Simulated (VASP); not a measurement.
```xyz
6
Lattice="3.6754 0.0000 0.0000 -1.8377 3.1830 0.0000 0.0000 0.0000 12.3317" Properties=species:S:1:pos:R:3 pbc="T T T"
Sn     0.0000     2.1220     7.7074
Sn     1.8377     1.0610     1.5416
S      1.8377     1.0610     9.1679
S      0.0000     2.1220     3.0021
S      0.0000     0.0000     0.0807
S      0.0000     0.0000     6.2466
```

Computed with r2SCAN meta-GGA, VASP's PBE PAW potentials (set 64) (plane waves; VASP). Numerical set-up: 400 eV cut-off, 8×8×2 Γ-centred mesh, tetrahedra with Blöchl corrections, potentials Sn_d S.

The cores are frozen, which limits the accuracy of field gradients.

Task: Give the principal components of the electric field gradient (V/Å²) and the asymmetry η at each nucleus.

Result: 
```json
[
 {"atom": "Sn1", "Vxx": "-6.7", "Vyy": "-6.7", "Vzz": "13.5", "η": "0.00"},
 {"atom": "Sn2", "Vxx": "-6.7", "Vyy": "-6.7", "Vzz": "13.5", "η": "0.00"},
 {"atom": "S3", "Vxx": "25.4", "Vyy": "25.4", "Vzz": "-50.9", "η": "0.00"},
 {"atom": "S4", "Vxx": "25.4", "Vyy": "25.4", "Vzz": "-50.9", "η": "0.00"},
 {"atom": "S5", "Vxx": "25.6", "Vyy": "25.6", "Vzz": "-51.2", "η": "0.00"},
 {"atom": "S6", "Vxx": "25.6", "Vyy": "25.6", "Vzz": "-51.2", "η": "0.00"}
]
```

The structure comes from a computed database's SnS2 entry (P6_3mc); how it stands against other phases isn't given here. It was relaxed first.
